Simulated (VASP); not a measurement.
All values below come from PBEsol GGA, VASP's PBE PAW potentials (set 64) (plane waves; VASP).

The input files of a VASP run:

**KPOINTS**
```
Automatic mesh
0
Gamma
3 3 2
0 0 0
```

POSCAR:
```
Na2PdC2
10.4127920
  0.4270396451   0.0000000000   0.0000000000
 -0.2135197745   0.3698271319   0.0000000000
  0.0000000000   0.0000000000   0.5000000000
Na Pd C
2 1 2
Cart
 -0.0000001815   0.2465515445   0.3600500000
  0.2135200521   0.1232755873   0.1399500000
  0.0000000000   0.0000000000   0.0000000000
  0.0000000000   0.0000000000   0.3100400000
  0.0000000000   0.0000000000   0.1899600000
```

INCAR:
```
! general
SYSTEM  = Na2PdC2
PREC    = Accurate
ENCUT   = 400   ! plane-wave cut-off (eV)
LREAL   = .FALSE.   ! projection in real space or not
LASPH   = .TRUE.   ! aspherical one-centre terms

! electronic loop
EDIFF   = 1E-6   ! SCF stop (eV)
NELM    = 100
ALGO    = Normal   ! blocked Davidson
LMAXMIX = 4   ! l cut-off of mixed one-centre charges

! smearing
ISMEAR  = 0   ! Gaussian
SIGMA   = 0.01

! functional
GGA     = PS

! ions
ISIF    = 2

! output
LWAVE   = .FALSE.
LCHARG  = .FALSE.
```

POTCAR, in this order: Na_pv Pd C (PBE.64 set). Program: vasp_std.

Gaps are read on the run's mesh, which can miss a band edge.

Task: Predict the energy per atom (σ→0), band gap (on the k-mesh).

Result: 
```
Property                           Value
------------------------  --------------
energy per atom (σ→0)     -5.470 eV/atom
band gap (on the k-mesh)         1.61 eV
```

**OSZICAR**
```
...
DAV:   8    -0.273593442300E+02    0.55603E-01   -0.20383E-01   268   0.375E+00    0.158E+00
DAV:   9    -0.273501383591E+02    0.92059E-02   -0.37024E-02   268   0.146E+00    0.229E-01
DAV:  10    -0.273507406387E+02   -0.60228E-03   -0.19587E-03   296   0.364E-01    0.136E-01
DAV:  11    -0.273509658511E+02   -0.22521E-03   -0.38594E-04   264   0.154E-01    0.266E-02
DAV:  12    -0.273509845781E+02   -0.18727E-04   -0.31705E-05   284   0.475E-02    0.925E-03
DAV:  13    -0.273509872008E+02   -0.26227E-05   -0.51160E-06   268   0.168E-02    0.408E-03
DAV:  14    -0.273509874886E+02   -0.28786E-06   -0.24623E-06   268   0.100E-02
   1 F= -.27350987E+02 E0= -.27350987E+02  d E =-.176428E-16
```

The structure comes from a computed database's Na2PdC2 entry (P-3m1); how it stands against other phases isn't given here. The cell was not relaxed at this level. The k-mesh is coarse (spacing up to 0.60 per Å, 2π included), so the numbers may not be converged in it. The run is one of a series of settings (KPOINTS 3×3×2 Γ-centred mesh against the base run), some of them coarse on purpose.
